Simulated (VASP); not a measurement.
All values below come from PBE GGA, VASP's PBE PAW potentials (set 64) (plane waves; VASP 6.6.1).

VASP input:

POSCAR:
```
PtTe2
1
    2.0420442713    -3.5369240368    -0.0000000000
    2.0420442713     3.5369240368     0.0000000000
   -0.0000000000     0.0000000000     5.3828961505
Te Pt
2 1
Direct
  0.3333330000   0.6666670000   0.2532536972
  0.6483030495   0.3149690495   0.7467463028
  1.0000000000   0.0000000000   0.0000000000
```

INCAR:
```
# general
SYSTEM  = PtTe2
PREC    = Accurate
ENCUT   = 480
LREAL   = .FALSE.
LASPH   = .TRUE.

# electronic loop
EDIFF   = 1E-7
NELM    = 100
ALGO    = Normal
LMAXMIX = 6

# smearing
ISMEAR  = 1
SIGMA   = 0.1

# functional
GGA     = PE

# ions
ISIF    = 2

# output
LWAVE   = .FALSE.
LCHARG  = .FALSE.
```

**KPOINTS**
```
Automatic mesh
0
Gamma
8 8 6
0 0 0
```

POTCAR, in this order: Te Pt (PBE.64 set). Program: vasp_std.

Question: What will the output report for the number of irreducible k-points (NKPTS), number of bands (NBANDS), largest plane-wave count, number of space-group operations, FFT grid (NGX, NGY, NGZ)?

Answer: 
The number of irreducible k-points (NKPTS) comes out as 196, the number of bands (NBANDS) is 15 and the largest plane-wave count comes out as 1874. The number of space-group operations is 1 and the FFT grid (NGX, NGY, NGZ) is 30 × 30 × 40.

The compound is PtTe2 in the 1T layered structure. This cell was strained or had an atom moved on purpose.
